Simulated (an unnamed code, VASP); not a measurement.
**Cross-check of ZrN (ZrN strained to the junction's net) between VASP and the unnamed code**

Wanted: the spread between two codes on one cell, functional and k mesh. The cell is generated by rule, not measured, and may not be a known phase. The structure shown is the end of the unnamed-code relaxation below.

Main program and level: unnamed code; plane waves, with VASP 6.6.1 beside it; PBE.

## Step 1: Set-up

It takes space group R-3m (No. 166, trigonal). The conventional cell has a = 3.203 Å, b = 3.203 Å, c = 8.052 Å, α = 90.00°, β = 90.00°, γ = 120.00°. Zr has 6 N at 2.28 Å nearest. Nearest to N lie 6 Zr at 2.28 Å. Farther neighbours and most contacts between anions are not listed.

## Step 2: unnamed code: relaxation, PBE

The unnamed code runs on its default PAW (the set named soft_2) files.

This run makes the geometry at which the two programs are then compared.

input.yaml reads:

```yaml
crystal:
  lattice:
    - [3.203, 0.0, 0.0]
    - [-1.6015, 2.7738793683, 0.0]
    - [0.0, 0.0, 8.0526363629]
  atoms:
    - { symbol: Zr, position: [0.0, 0.0, 0.0] }
    - { symbol: "N", position: [0.3333333333, 0.6666666667, 0.1666666667] }
    - { symbol: Zr, position: [0.6666666667, 0.3333333333, 0.3333333333] }
    - { symbol: "N", position: [0.0, 0.0, 0.5] }
    - { symbol: Zr, position: [0.3333333333, 0.6666666667, 0.6666666667] }
    - { symbol: "N", position: [0.6666666667, 0.3333333333, 0.8333333333] }
kpoints:
  mp_grid: { grid: [12, 12, 4] }
scf:
  occupations: { method: fermi_dirac, width: 0.1 }
  max_iter: 150
hamiltonian:
  xc: pbe
relax:
  f_tol: 0.01
  max_steps: 40
  cell: { fix: [a, b, angles] }
```

Launch:

```console
$ dft run input.yaml --threads 4 --pin off --max-ram 10240MiB --backend cpu --events-out ev --progress --plain --runs-dir out
```

Numbers of over 12 decimals in the logs are rounded to 6 here.

What it wrote:

```text
Engine: dft, aarch64-unknown-linux-gnu
Pseudopotentials: kind: paw
Pseudopotential: Zr, paw, valence charge 12, recommended cutoff 420 eV (normal), Zr.paw
Pseudopotential: N, paw, valence charge 5, recommended cutoff 420 eV (normal), N.paw
Functional definition: PBE
  parameter kappa = 0.804
  parameter beta = 0.066725
  exchange = pbe_x(kappa = kappa, mu = beta*pi^2/3)
  correlation = pbe_c(beta = beta)
Crystal: 6 atoms, lattice volume = 71.546 Å³
Basis set: ecut = 420 eV, 1443 PW (Γ), exchange–correlation on 48×48×108 points (8 copies of the dense FFT grid, shifted against one another)
Bands: 32, of which v1, the nominal top of the filled ones, is band 26 counted from 1 (25 counted from 0)
Symmetry: 36 space group operations
Space group: R-3m (ITA 166), of the structure as read, at distance tolerance 4.2e-5 Å
k-points: 69 of 576
Non-local potential: Zr, projectors of the file, l = 0: 3, l = 1: 2, l = 2: 2, l = 3: 2
Non-local potential: N, projectors of the file, l = 0: 2, l = 1: 2, l = 2: 1
PAW form: soft (Blöchl's): semilocal exchange-correlation on the pseudo side does not see the compensation charge
PAW one-centre angular grid: Zr, 590 points (default); XC on 64 Gauss nodes
PAW one-centre angular grid: N, 110 points (default); XC on 64 Gauss nodes
Initial density: superposition of atomic densities (neutral atoms: chi_scale 0, normalization atom), corrected by the library's trained network
Initial wavefunctions: pseudopotential atomic-orbital guess
Functional: x = pbe(κ = 0.804, μ = 0.219515), c = pbe(β = 0.066725)
SCF iter   1: F=—  HF=-13713.928080 eV  |F-HF|=—  |Δ(HF+E_count)|=         —  Δρ=1.34e-3  dr2=1.26e-3  ethr=1.77e-3  ⟨swp⟩=4.7  Hψ=8457  notcnv=0
preconditioner: auto → Kerker (q_TF=auto, 2.579 Å⁻¹)  [metal: Δε(μ)=0.039 eV  Ē_g=17.451 eV  σ=0.100 eV  W_gap=0.10  n_scr=24 (ndim 8)  ℏωp=29.4 eV  f_vac=0.000  D(μ)=1.88/eV (n_scr^D=4)]
SCF iter   2: F=—  HF=-13713.926227 eV  |F-HF|=—  |Δ(HF+E_count)|=   1.85e-3  Δρ=4.88e-4  dr2=8.40e-5  ethr=2.48e-6  ⟨swp⟩=2.0  Hψ=4517  notcnv=0
SCF iter   3: F=—  HF=-13713.926288 eV  |F-HF|=—  |Δ(HF+E_count)|=   6.10e-5  Δρ=2.37e-4  dr2=2.18e-5  ethr=1.65e-7  ⟨swp⟩=2.2  Hψ=3040  notcnv=0
SCF iter   4: F=—  HF=-13713.926303 eV  |F-HF|=—  |Δ(HF+E_count)|=   1.42e-5  Δρ=3.61e-5  dr2=6.01e-7  ethr=4.27e-8  ⟨swp⟩=3.0  Hψ=4213  notcnv=0
iter 5 did not close the SCF: its close was put off for the readings that it lacked (scf_convergence_deferred on its scf_iter line)
SCF iter   5: F=-13713.926303 eV  HF=-13713.926303 eV  |F-HF|=4.39e-8  |Δ(HF+E_count)|=   1.53e-7  Δρ=1.10e-5  dr2=8.97e-8  ethr=1.18e-9  ⟨swp⟩=2.0  Hψ=3044  notcnv=0
SCF iter   6: F=-13713.926303 eV  HF=-13713.926303 eV  |F-HF|=5.82e-10  |Δ(HF+E_count)|=   9.17e-9  Δρ=2.68e-6  dr2=3.28e-9  ethr=1.76e-10  ⟨swp⟩=2.1  Hψ=7271  notcnv=0
SCF 1 converged in 6 iterations: F = -13713.926303 eV  dr2 = 3.28e-9
  greatest PAW one-centre occupation: 0.996 electrons in one spin orbital (limit 2), on the Zr atom at site 4 (counted from 0), in its partial waves of l = 0
relax step   1: F+E_penalty+E_count = -13713.92630275 eV  Δ(F+E_penalty+E_count) = +0.000e0 eV  max|allowed force component| = 4.929e-27 eV/Å  Δτ_max = 0.0000 Å  P = +4.365 GPa  Ω = 71.546 Å³  fix = [a, b, alpha, beta, gamma]  reactions: a +6.574, b +6.574 GPa  (6 SCF iters, dr2 threshold 1.00e-7 eV, accepted)
[...]
relax step   2: F+E_penalty+E_count = -13713.92634186 eV  Δ(F+E_penalty+E_count) = -3.910e-5 eV  max|allowed force component| = 7.221e-28 eV/Å  Δτ_max = 0.0000 Å  P = +4.429 GPa  Ω = 71.528 Å³  energy of the carried Pulay correction = +3.895e-5 eV  fix = [a, b, alpha, beta, gamma]  reactions: a +6.618, b +6.618 GPa  (4 SCF iters, dr2 threshold 7.25e-9 eV, accepted)
[...]
relax step   3: F+E_penalty+E_count = -13713.92632423 eV  Δ(F+E_penalty+E_count) = +1.763e-5 eV  max|allowed force component| = 2.340e-27 eV/Å  Δτ_max = 0.0000 Å  P = +4.398 GPa  Ω = 71.537 Å³  energy of the carried Pulay correction = +2.000e-5 eV  fix = [a, b, alpha, beta, gamma]  reactions: a +6.597, b +6.597 GPa  (3 SCF iters, dr2 threshold 6.51e-9 eV, accepted)
[...]
relax step   4: F+E_penalty+E_count = -13713.92629337 eV  Δ(F+E_penalty+E_count) = +3.086e-5 eV  max|allowed force component| = 2.632e-28 eV/Å  Δτ_max = 0.0000 Å  P = +4.397 GPa  Ω = 71.537 Å³  fix = [a, b, alpha, beta, gamma]  reactions: a +6.596, b +6.596 GPa  stress off target by 6.60e-4 GPa on what of the cell is left free  SCF on the basis re-selected at this cell (its energy is not comparable with the rows above)  (4 SCF iters)
basis re-selected at this cell: Δ(F+E_penalty+E_count) = +3.086e-5 eV, ΔP = -0.000 GPa vs the last step (what re-selecting the basis moved, of the pressure what is left beyond the Pulay correction that the steps carried, after the strain that the cell walked since its last selection, with what the two solves' SCF thresholds leave and, on support functions, any second-order correction that the steps lacked; it is no m [...]
SCF converged after 4 iterations
Free energy (F): -13713.926293 eV
Harris-Foulkes:  -13713.926293 eV  (|F-HF|=2.00e-11)
Internal energy: -13713.864064 eV  (E = F + TS)
E sigma→0 (E₀):  -13713.895179 eV
Entropy (-TS):   -0.062229 eV (-10.372 meV/atom)
Fermi energy:    17.854620 eV
--- Per-component energies (eV) ---
  E_band       = -67.982058
  E_kinetic    = 1405.154765
  E_local      = -1850.332519  (includes V_loc(G=0)·N_el)
  E_nonlocal   = 369.610413
  E_hartree    = 557.990742
  E_xc         = -673.589070
  E_vxc        = -813.299681  (∫ρ·V_xc dr)
  E_paw        = -9241.473343  (= ΣΔE_a)
  E_vpaw       = -295.096822  (= ΣTr[D̂ρ^β])
  E_aug_tail   = 0.000348  (compensation charges beyond the density's cutoff)
  E_ewald      = -4281.225399
  E_smearing   = -0.062229  (= −TS)
  E_closure    = 0.000000  (closes the sum)
  Σ components = -13713.926293   (vs F -13713.926293, Δ=0.00e0)
--- Forces (eV/Å), atoms counted from 1 ---
  atom   1  Zr     0.00000000    -0.00000000     0.00000000
  atom   2  N      0.00000000     0.00000000     0.00000000
  atom   3  Zr     0.00000000    -0.00000000     0.00000000
  atom   4  N      0.00000000     0.00000000     0.00000000
  atom   5  Zr     0.00000000     0.00000000     0.00000000
  atom   6  N     -0.00000000    -0.00000000    -0.00000000
  max |Σ_I F_I| component: 6.21e-28 eV/Å
--- Stress (GPa, compression-positive) ---
        6.596358      -0.000000      -0.000000
       -0.000000       6.596358       0.000000
        0.000000       0.000000      -0.000660
  P = ⅓ Tr σ = 4.3974 GPa (43.974 kbar)
--- Relaxed structure (3 steps of the walk, 3 accepted, 1 SCFs on fresh bases) ---
  F+E_penalty+E_count = -13713.92629337 eV   max|allowed force component| = 2.632e-28 eV/Å   (the final SCF, on the basis selected at the relaxed cell)
  cell:  # Å, volume = 71.5368 Å³
    - [3.203000, 0, 0]
    - [-1.601500, 2.773879, 0]
    - [0, 0, 8.051647]
  atoms:
    - { symbol: Zr, position: [0, 0, 0] }
    - { symbol: N, position: [0.333333, 0.666667, 0.166667] }
    - { symbol: Zr, position: [0.666667, 0.333333, 0.333333] }
    - { symbol: N, position: [0, 0, 0.500000] }
    - { symbol: Zr, position: [0.333333, 0.666667, 0.666667] }
    - { symbol: N, position: [0.666667, 0.333333, 0.833333] }
```

Run time: 6.9 s. Hardware: 4 threads of Arm Neoverse V1, shared host; peak memory 0.47 GiB.

The column dr2 measures how far the density is from self-consistency, as an energy; F and HF (Harris–Foulkes) agree once it is small.

## Step 3: VASP: single point, PBE

The same cell, functional, mesh and smearing now go to VASP, with its own data sets.

Lines of VASP's logs that name or quote its potential files are left out.

INCAR reads:

```
SYSTEM = ZrN
PREC = Accurate
ENCUT = 600
EDIFF = 1E-06
NELM = 120
ISMEAR = -1
SIGMA = 0.1
LREAL = .FALSE.
ALGO = Normal
GGA = PE
NBANDS = 31
LASPH = .TRUE.
LORBIT = 11
LWAVE = .FALSE.
LCHARG = .FALSE.
ISIF = 2
GGA_COMPAT = .FALSE.
KPAR = 2
```

POSCAR reads:

```
ZrN
1.0
    3.2030000000      0.0000000000      0.0000000000
   -1.6015000000      2.7738793683      0.0000000000
    0.0000000000      0.0000000000      8.0516473177
Zr N
3 3
Direct
    0.0000000000      1.0000000000      1.0000000000
    0.6666666667      0.3333333333      0.3333333333
    0.3333333333      0.6666666667      0.6666666667
    0.3333333333      0.6666666667      0.1666666667
    0.0000000000      1.0000000000      0.5000000000
    0.6666666667      0.3333333333      0.8333333333
```

KPOINTS reads:

```
Automatic mesh
0
Gamma
12 12 4
0 0 0
```

The projector-augmented-wave data sets are Zr_sv and N (PBE family, release 64).

Launch:

```console
$ mpirun -np 2 vasp_std
```

What it wrote:

```text
[banner, memory and clock lines left out]
running    2 mpi-ranks, on    1 nodes
 distrk:  each k-point on    1 cores,    2 groups
 distr:  one band on    1 cores,    1 groups

 POSCAR found type information on POSCAR ZrN
 POSCAR found :  2 types and       6 ions
 LDA part: xc-table for (Slater+PW92), standard interpolation
 POSCAR, INCAR and KPOINTS ok, starting setup
 FFT: planning ... GRIDC
 FFT: planning ... GRID_SOFT
 FFT: planning ... GRID
 WAVECAR not read
 entering main loop
       N       E                     dE             d eps       ncg     rms          rms(c)
DAV:   1     0.544270792005E+03    0.54427E+03   -0.30851E+04  4278   0.188E+03
DAV:   2    -0.238084035509E+02   -0.56808E+03   -0.55442E+03  5103   0.505E+02
DAV:   3    -0.691790377265E+02   -0.45371E+02   -0.44889E+02  6702   0.126E+02
DAV:   4    -0.714394602083E+02   -0.22604E+01   -0.22567E+01  6352   0.241E+01
DAV:   5    -0.714910796001E+02   -0.51619E-01   -0.51612E-01  5934   0.365E+00    0.384E+01
DAV:   6    -0.611720413722E+02    0.10319E+02   -0.64351E+01  4998   0.405E+01    0.165E+01
DAV:   7    -0.611394987170E+02    0.32543E-01   -0.57387E+00  6747   0.109E+01    0.940E+00
DAV:   8    -0.611201438395E+02    0.19355E-01   -0.33357E-01  5170   0.384E+00    0.979E-01
DAV:   9    -0.611092330183E+02    0.10911E-01   -0.13885E-01  5929   0.153E+00    0.671E-01
DAV:  10    -0.611085394716E+02    0.69355E-03   -0.17640E-02  5425   0.879E-01    0.174E-01
DAV:  11    -0.611086240265E+02   -0.84555E-04   -0.69033E-04  6563   0.197E-01    0.448E-02
DAV:  12    -0.611086002153E+02    0.23811E-04   -0.54918E-05  5778   0.436E-02    0.120E-02
DAV:  13    -0.611086005592E+02   -0.34389E-06   -0.28010E-06  4298   0.116E-02
   1 F= -.61108601E+02 E0= -.61077502E+02  d E =-.621981E-01
```

Parts of OUTCAR (step 3):

```text
ion  position               nearest neighbor table
   1  0.000  0.000  0.000-   4 2.28   6 2.28   4 2.28   6 2.28   6 2.28   4 2.28   2 3.26   3 3.26
                             3 3.26   2 3.26   3 3.26   2 3.26
   2  0.667  0.333  0.333-   4 2.28   4 2.28   4 2.28   5 2.28   5 2.28   5 2.28   1 3.26   1 3.26
                             1 3.26   3 3.26   3 3.26   3 3.26
   3  0.333  0.667  0.667-   6 2.28   6 2.28   6 2.28   5 2.28   5 2.28   5 2.28   1 3.26   1 3.26
                             1 3.26   2 3.26   2 3.26   2 3.26
   4  0.333  0.667  0.167-   2 2.28   2 2.28   2 2.28   1 2.28   1 2.28   1 2.28
   5  0.000  0.000  0.500-   2 2.28   3 2.28   3 2.28   2 2.28   2 2.28   3 2.28
   6  0.667  0.333  0.833-   3 2.28   3 2.28   3 2.28   1 2.28   1 2.28   1 2.28

  LATTYP: Found a hexagonal cell.
 ALAT       =     3.2030000000
 C/A-ratio  =     2.5137831151

 Subroutine GETGRP returns: Found 12 space group operations
 (whereof 12 operations were pure point group operations)

The static configuration has the point symmetry D_3d.

 Found     69 irreducible k-points:

   k-points           NKPTS =     69   k-points in BZ     NKDIM =     69   number of bands    NBANDS=     31

   dimension x,y,z NGX =    28 NGY =   28 NGZ =   64
   dimension x,y,z NGXF=    56 NGYF=   56 NGZF=  128

   ENCUT  =  600.0 eV  44.10 Ry    6.64 a.u.   6.40  6.40 16.08*2*pi/ulx,y,z

   NELECT =      51.0000    total number of electrons

 k-points in reciprocal lattice and weights: Automatic mesh
   0.00000000  0.00000000  0.00000000       0.002
   0.08333333 -0.00000000  0.00000000       0.010
   0.16666667 -0.00000000  0.00000000       0.010
   0.25000000  0.00000000  0.00000000       0.010
   0.33333333  0.00000000  0.00000000       0.010
   0.41666667 -0.00000000  0.00000000       0.010
   0.50000000  0.00000000  0.00000000       0.005
   0.08333333  0.08333333  0.00000000       0.010
   0.16666667  0.08333333  0.00000000       0.021
[...]
0.33333333  0.25000000  0.50000000       0.021
   0.33333333  0.33333333  0.50000000       0.003

 average (electrostatic) potential at core
       1 -72.1614       2 -72.1614       3 -72.1614       4 -57.4362       5 -57.4362
       6 -57.4362

 E-fermi :  12.0818

 k-point     1 :       0.0000    0.0000    0.0000
  band No.  band energies     occupation
    ...
     23       9.4792      2.00000
     24       9.4792      2.00000
     25      11.4558      1.99618
     26      11.8122      1.87358
     27      11.8122      1.87358
     28      13.5031      0.00000
     29      13.5031      0.00000
     30      13.7222      0.00000
     31      13.7223      0.00000

 k-point     2 :       0.0833   -0.0000    0.0000
  band No.  band energies     occupation
    ...
     23       9.0628      2.00000
     24       9.2084      2.00000
     25      11.5824      1.98652
     26      11.9364      1.62109
     27      12.0900      0.95889
     28      12.7152      0.00354
     29      13.2849      0.00001
     30      13.7280      0.00000
     31      14.0073      0.00000

 k-point     3 :       0.1667   -0.0000    0.0000
  band No.  band energies     occupation
    ...
     22       7.6356      2.00000
     23       8.3770      2.00000
     24       8.6466      2.00000
     25      11.6254      1.97937
     26      11.6404      1.97606
     27      12.4803      0.03648
     28      12.7520      0.00245
     29      13.4368      0.00000
     30      13.6818      0.00000
     31      14.7518      0.00000

  Total        3.0142109      3.0142109      0.0719855      0.0000000      0.0000000      0.0000000
  in kB       67.5079572     67.5079572      1.6122268      0.0000000      0.0000000      0.0000000
  external PRESSURE =      45.5427137 kB  Pullay stress =       0.0000000 kB

  energy-cutoff  :      600.00
  volume of cell :       71.54
      direct lattice vectors                 reciprocal lattice vectors
     3.203000000  0.000000000  0.000000000     0.312207306  0.180252972  0.000000000
    -1.601500000  2.773879368  0.000000000     0.000000000  0.360505944  0.000000000
     0.000000000  0.000000000  8.051647318     0.000000000  0.000000000  0.124198187

 POSITION                                       TOTAL-FORCE (eV/Angst)
 -----------------------------------------------------------------------------------
      0.00000      0.00000      0.00000         0.000000     -0.000000     -0.000000
      1.60150      0.92463      2.68388         0.000000     -0.000000     -0.000000
     -0.00000      1.84925      5.36776         0.000000     -0.000000     -0.000000
     -0.00000      1.84925      1.34194         0.000000      0.000000      0.000000
      0.00000      0.00000      4.02582        -0.000000     -0.000000     -0.000000
      1.60150      0.92463      6.70971        -0.000000     -0.000000     -0.000000
 -----------------------------------------------------------------------------------
    total drift:                               -0.000000      0.000000      0.000000

  FREE ENERGIE OF THE ION-ELECTRON SYSTEM (eV)
  ---------------------------------------------------
  free  energy   TOTEN  =       -61.1086005592 eV

  energy  without entropy=      -61.0464024747  energy(sigma->0) =      -61.07750152

 total charge
# of ion       s       p       d       tot
------------------------------------------
    1        2.163   6.034   1.685   9.882
    2        2.163   6.034   1.685   9.882
    3        2.163   6.034   1.685   9.882
    4        1.240   2.473   0.000   3.714
    5        1.240   2.473   0.000   3.714
    6        1.240   2.473   0.000   3.714
--------------------------------------------------
tot         10.209  25.522   5.056  40.786

[... 3 further parts left out ...]
```

The run ends at a pressure of 4.55 GPa.

## Step 4: Side by side

Known differences besides the potentials themselves: the cutoff is 420 eV in the unnamed code and 600 eV in VASP; the unnamed code's pressure holds a Pulay correction, VASP's none. Total energies have different zeros and are not compared.

The two programs side by side:

| quantity | unnamed code | VASP | difference |
| --- | --- | --- | --- |
| pressure (GPa) | 4.40 | 4.55 | -0.16 |

## Step 5: Results

```yaml
difference_in_pressure_single_point_pbe: -0.16 GPa
```

**Reading.** The difference in pressure is -0.16 GPa (single point, PBE), within the 1 GPa picked in this series as the mark of a large difference. Such differences can come from data sets, numerical settings and the points named under the comparisons, not from the functional's error against experiment.

[Lines on the potential files, build, host, timing and source positions are cut from VASP's logs without a mark.]

[Logs are printed without paths, hosts, clocks, repeated set-up lines and the standing remarks that a program may print on its own settings, such as how far it seeks lower states.]

[Hosts, paths, dates, database ids (printed as entryN), source tags and the programs' standing remarks are cut or masked in the printed files.]

[VASP runs that did not converge can be left out without a line of their own.]
